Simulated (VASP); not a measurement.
Method: PBE GGA, VASP's PBE PAW potentials (set 64) (plane waves; VASP).

Input for VASP

File KPOINTS:
```
Automatic mesh
0
Gamma
6 6 3
0 0 0
```

### POSCAR
```
Mg3Sb2
14.5434950
  0.1580357268  -0.2737259195   0.0000000000
  0.1580357268   0.2737259195   0.0000000000
  0.0000000000   0.0000000000   0.5000000041
Mg Sb
3 2
direct
  0.0000000000   0.0000000000   0.0000000000
  0.3333330000   0.6666670000   0.6324216590
  0.6666670000   0.3333330000   0.3675783410
  0.3333330000   0.6666670000   0.2255967841
  0.6666670000   0.3333330000   0.7744032159
```

**INCAR**
```
SYSTEM = Mg3Sb2
PREC = Accurate
ENCUT = 400
EDIFF = 1E-8
NELM = 100
ALGO = Normal
LREAL = .FALSE.
LASPH = .TRUE.
ISMEAR = 0
SIGMA = 0.01
GGA = PE
LMAXMIX = 4
LWAVE = .FALSE.
LCHARG = .FALSE.
LEPSILON = .TRUE.
```

POTCAR, in this order: Mg Sb (PBE.64 set). Program: vasp_std.

The resulting files:

### OSZICAR
```
...
       N       E                     dE             d eps       ncg     rms          rms(c)
RMM:   1    -0.442023548104E+01   -0.44202E+01   -0.20133E+01   783   0.694E+00
RMM:   2    -0.460133852902E+01   -0.18110E+00   -0.10105E-01   694   0.141E+00
RMM:   3    -0.460388053790E+01   -0.25420E-02   -0.29871E-03   704   0.197E-01
RMM:   4    -0.460397359419E+01   -0.93056E-04   -0.92420E-05   721   0.314E-02
RMM:   5    -0.460397575198E+01   -0.21578E-05   -0.61887E-06   727   0.585E-03
RMM:   6    -0.460397581833E+01   -0.66343E-07   -0.26130E-07   717   0.110E-03
RMM:   7    -0.460397580635E+01    0.11979E-07    0.93684E-08   595   0.257E-04
RMM:   8    -0.460397580234E+01    0.40050E-08   -0.29666E-07   413   0.108E-04
RMM:   9    -0.460397580039E+01    0.19512E-08   -0.14618E-06   401   0.941E-05
RMM:  10    -0.460397580049E+01   -0.10259E-09   -0.64531E-07   379   0.929E-05
RMM:  11    -0.460397580203E+01   -0.15359E-08    0.59509E-07   371   0.930E-05
RMM:  12    -0.460397580160E+01    0.43388E-09    0.14243E-07   358   0.928E-05
 Linear response to external field (no local field effect), progress :
  Direction:   2
       N       E                     dE             d eps       ncg     rms          rms(c)
RMM:   1    -0.751936735491E+01   -0.75194E+01   -0.35239E+01   753   0.795E+00
RMM:   2    -0.777993687762E+01   -0.26057E+00   -0.15448E-01   685   0.153E+00
RMM:   3    -0.778310351414E+01   -0.31666E-02   -0.39326E-03   700   0.207E-01
RMM:   4    -0.778321767525E+01   -0.11416E-03   -0.12777E-04   723   0.325E-02
RMM:   5    -0.778322098855E+01   -0.33133E-05   -0.84496E-06   722   0.595E-03
RMM:   6    -0.778322112944E+01   -0.14089E-06   -0.80435E-07   721   0.115E-03
RMM:   7    -0.778322112175E+01    0.76955E-08   -0.39594E-07   567   0.273E-04
RMM:   8    -0.778322111635E+01    0.53991E-08   -0.83184E-07   424   0.122E-04
RMM:   9    -0.778322111643E+01   -0.80668E-10   -0.10737E-06   401   0.106E-04
RMM:  10    -0.778322111406E+01    0.23665E-08   -0.27279E-06   384   0.103E-04
RMM:  11    -0.778322111263E+01    0.14280E-08   -0.33297E-07   367   0.103E-04
RMM:  12    -0.778322111359E+01   -0.95748E-09   -0.66309E-07   333   0.103E-04
 Linear response to external field (no local field effect), progress :
  Direction:   3
       N       E                     dE             d eps       ncg     rms          rms(c)
RMM:   1    -0.786617798764E+01   -0.78662E+01   -0.42955E+01   770   0.722E+00
RMM:   2    -0.822156203963E+01   -0.35538E+00   -0.10374E-01   679   0.129E+00
RMM:   3    -0.822464682617E+01   -0.30848E-02   -0.40663E-03   676   0.180E-01
RMM:   4    -0.822480126886E+01   -0.15444E-03   -0.13259E-04   701   0.283E-02
RMM:   5    -0.822480510244E+01   -0.38336E-05   -0.16807E-05   705   0.512E-03
RMM:   6    -0.822480500064E+01    0.10180E-06   -0.11420E-06   672   0.954E-04
RMM:   7    -0.822480496604E+01    0.34600E-07   -0.75798E-07   505   0.221E-04
RMM:   8    -0.822480496677E+01   -0.73074E-09   -0.13837E-06   386   0.100E-04
RMM:   9    -0.822480495855E+01    0.82169E-08    0.89807E-07   355   0.884E-05
RMM:  10    -0.822480495130E+01    0.72499E-08   -0.49214E-07   346   0.872E-05
RMM:  11    -0.822480495039E+01    0.91433E-09   -0.36566E-08   326   0.870E-05
 Linear response to external field, progress :
  Direction:   1
       N       E                     dE             d eps       ncg     rms          rms(c)
RMM:   1    -0.596871321930E+01   -0.59687E+01   -0.27675E+01  1515   0.736E+00
RMM:   2    -0.619067434614E+01   -0.22196E+00   -0.12624E-01  1366   0.143E+00    0.270E+00
RMM:   3    -0.593932093612E+01    0.25135E+00   -0.33903E-01  1344   0.250E+00    0.156E+00
RMM:   4    -0.618291392366E+01   -0.24359E+00   -0.40594E-01  1340   0.288E+00    0.335E-01
RMM:   5    -0.628399939806E+01   -0.10109E+00   -0.12165E-02  1404   0.732E-01    0.402E-02
RMM:   6    -0.629239262139E+01   -0.83932E-02   -0.10818E-03  1437   0.122E-01    0.243E-02
RMM:   7    -0.629438769451E+01   -0.19951E-02   -0.13110E-04  1411   0.574E-02    0.568E-03
RMM:   8    -0.629526688369E+01   -0.87919E-03   -0.64299E-05  1413   0.165E-02    0.155E-03
RMM:   9    -0.629526920767E+01   -0.23240E-05   -0.34635E-05  1456   0.690E-03    0.260E-04
RMM:  10    -0.629530015049E+01   -0.30943E-04   -0.99310E-06  1590   0.164E-03    0.155E-04
RMM:  11    -0.629528184436E+01    0.18306E-04   -0.22195E-06  1571   0.639E-04    0.683E-05
RMM:  12    -0.629528840975E+01   -0.65654E-05   -0.31393E-06  1645   0.306E-04    0.117E-05
RMM:  13    -0.629528757457E+01    0.83519E-06   -0.11573E-06  1407   0.163E-04    0.416E-06
 Linear response to external field, progress :
  Direction:   2
       N       E                     dE             d eps       ncg     rms          rms(c)
RMM:   1    -0.596793743183E+01   -0.59679E+01   -0.27667E+01  1526   0.720E+00
RMM:   2    -0.619071536334E+01   -0.22278E+00   -0.12559E-01  1374   0.139E+00    0.270E+00
RMM:   3    -0.594005466967E+01    0.25066E+00   -0.34558E-01  1358   0.250E+00    0.156E+00
RMM:   4    -0.618396963173E+01   -0.24391E+00   -0.41275E-01  1349   0.289E+00    0.334E-01
RMM:   5    -0.628280078614E+01   -0.98831E-01   -0.12458E-02  1399   0.739E-01    0.414E-02
RMM:   6    -0.629251205788E+01   -0.97113E-02   -0.12494E-03  1428   0.126E-01    0.241E-02
RMM:   7    -0.629446172053E+01   -0.19497E-02   -0.30270E-04  1418   0.572E-02    0.526E-03
RMM:   8    -0.629526110911E+01   -0.79939E-03   -0.12543E-04  1454   0.157E-02    0.150E-03
RMM:   9    -0.629525698402E+01    0.41251E-05   -0.46411E-05  1464   0.666E-03    0.278E-04
RMM:  10    -0.629529474298E+01   -0.37759E-04   -0.16433E-05  1573   0.162E-03    0.153E-04
RMM:  11    -0.629527469045E+01    0.20053E-04   -0.45725E-06  1538   0.624E-04    0.699E-05
RMM:  12    -0.629528142184E+01   -0.67314E-05   -0.24319E-06  1626   0.301E-04    0.117E-05
RMM:  13    -0.629528141824E+01    0.36001E-08   -0.22280E-07  1512   0.150E-04    0.438E-06
 Linear response to external field, progress :
  Direction:   3
       N       E                     dE             d eps       ncg     rms          rms(c)
RMM:   1    -0.786617798764E+01   -0.78662E+01   -0.42955E+01   770   0.722E+00
RMM:   2    -0.822156403441E+01   -0.35539E+00   -0.10376E-01   679   0.129E+00    0.291E+00
RMM:   3    -0.798454548618E+01    0.23702E+00   -0.31132E-01   666   0.249E+00    0.170E+00
RMM:   4    -0.829732955832E+01   -0.31278E+00   -0.40456E-01   678   0.292E+00    0.407E-01
RMM:   5    -0.841157746120E+01   -0.11425E+00   -0.15433E-02   687   0.704E-01    0.866E-02
RMM:   6    -0.842685384243E+01   -0.15276E-01   -0.82625E-04   712   0.151E-01    0.507E-02
RMM:   7    -0.843202695349E+01   -0.51731E-02   -0.12510E-04   695   0.634E-02    0.137E-02
RMM:   8    -0.843302428784E+01   -0.99733E-03   -0.83747E-06   700   0.233E-02    0.200E-03
RMM:   9    -0.843308050855E+01   -0.56221E-04   -0.26315E-05   717   0.620E-03    0.203E-03
RMM:  10    -0.843306054609E+01    0.19962E-04    0.59328E-06   707   0.313E-03    0.241E-04
RMM:  11    -0.843313335041E+01   -0.72804E-04    0.76209E-06   731   0.772E-04    0.132E-04
RMM:  12    -0.843313275539E+01    0.59501E-06    0.25125E-06   643   0.208E-04    0.314E-05
RMM:  13    -0.843313100268E+01    0.17527E-05   -0.57594E-08   545   0.116E-04    0.869E-06
```

**OUTCAR**
```
------------------------ aborting loop because EDIFF is reached ----------------------------------------

 HEAD OF MICROSCOPIC STATIC DIELECTRIC TENSOR (INDEPENDENT PARTICLE, excluding Hartree and local field effects)
 ------------------------------------------------------
          17.844627     0.000000     0.000000
          -0.000000    17.844629     0.000000
           0.000000    -0.000000    23.368864
 ------------------------------------------------------

 MACROSCOPIC STATIC DIELECTRIC TENSOR (including local field effects in DFT)
 ------------------------------------------------------
          16.648099     0.000000    -0.000000
           0.000000    16.648100    -0.000000
           0.000000    -0.000000    22.183401
 ------------------------------------------------------

 PIEZOELECTRIC TENSOR (including local field effects)  for field in x, y, z        (e  Angst)
          XX          YY          ZZ          XY          YZ          ZX
  --------------------------------------------------------------------------------
  x     0.00000     0.00000     0.00000     0.00000     0.00000     0.00000
  y     0.00000     0.00000     0.00000     0.00000     0.00000     0.00000
  z     0.00000     0.00000     0.00000     0.00000     0.00000     0.00000

 PIEZOELECTRIC TENSOR (including local field effects)  for field in x, y, z        (C/m^2)
          XX          YY          ZZ          XY          YZ          ZX
  --------------------------------------------------------------------------------
  x     0.00000     0.00000     0.00000     0.00000     0.00000     0.00000
  y     0.00000     0.00000     0.00000     0.00000     0.00000     0.00000
  z     0.00000     0.00000     0.00000     0.00000     0.00000     0.00000

 BORN EFFECTIVE CHARGES (including local field effects) (in |e|, cummulative output)
 ---------------------------------------------------------------------------------
 ion    1
    1     3.45865     0.00000     0.00000
    2     0.00000     3.45865     0.00000
    3     0.00000     0.00000     3.59682
 ion    2
    1     1.98574     0.00000     0.00000
    2     0.00000     1.98574    -0.00000
    3    -0.00000     0.00000     1.93896
 ion    3
    1     1.98574     0.00000     0.00000
    2     0.00000     1.98574    -0.00000
    3     0.00000     0.00000     1.93896
 ion    4
    1    -3.71506     0.00000     0.00000
    2     0.00000    -3.71506     0.00000
    3     0.00000     0.00000    -3.73737
 ion    5
    1    -3.71506     0.00000     0.00000
    2     0.00000    -3.71506     0.00000
    3    -0.00000     0.00000    -3.73737
```
(Selected blocks of OUTCAR.)

### OUTCAR
```
 val. band max:        4.3597512411   @ k =   0.0000   0.0000   0.0000

 cond. band min:       4.5534196782   @ k =   0.5000  -0.0000   0.3333


 Fermi energy:         4.4335134292

 k-point     1 :       0.0000    0.0000    0.0000
  band No.  band energies     occupation
      1      -5.8782      2.00000
      2      -4.6581      2.00000
      3      -0.5129      2.00000
      4       3.2711      2.00000
      5       3.2711      2.00000
      6       3.9635      2.00000
      7       3.9635      2.00000
      8       4.3598      2.00000
      9       5.3619      0.00000
     10       5.5286      0.00000
     11       7.3773      0.00000
     12       7.3773      0.00000

 k-point     2 :       0.1667   -0.0000    0.0000
  band No.  band energies     occupation
      1      -5.6930      2.00000
      2      -4.5543      2.00000
      3      -0.2773      2.00000
      4       1.8895      2.00000
      5       2.6695      2.00000
      6       2.8288      2.00000
      7       3.9164      2.00000
      8       4.0842      2.00000
      9       5.9674      0.00000
     10       6.4783      0.00000
     11       7.2373      0.00000
     12       7.6865      0.00000

 k-point     3 :       0.3333   -0.0000    0.0000
  band No.  band energies     occupation
      1      -5.2079      2.00000
      2      -4.3749      2.00000
      3       0.2400      2.00000
      4       0.4996      2.00000
      5       1.2460      2.00000
      6       2.2869      2.00000
      7       3.1135      2.00000
      8       3.6250      2.00000
      9       5.0323      0.00000
     10       6.4334      0.00000
     11       6.7852      0.00000
     12       7.3383      0.00000

 k-point     4 :       0.5000   -0.0000    0.0000
  band No.  band energies     occupation
      1      -4.8049      2.00000
      2      -4.3920      2.00000
      3      -0.2704      2.00000
      4       0.6268      2.00000
      5       1.1466      2.00000
      6       2.0824      2.00000
...
```

The dielectric response may not be converged in the k-mesh; for small gaps it tends to come out too large. Tensors are in the Cartesian frame of the cell as typed. Unless said otherwise, spin-orbit coupling is left out, though it shifts the bands of the heavy elements here.

The compound is Mg3Sb2 in the a-la2o3 structure. It was relaxed first.
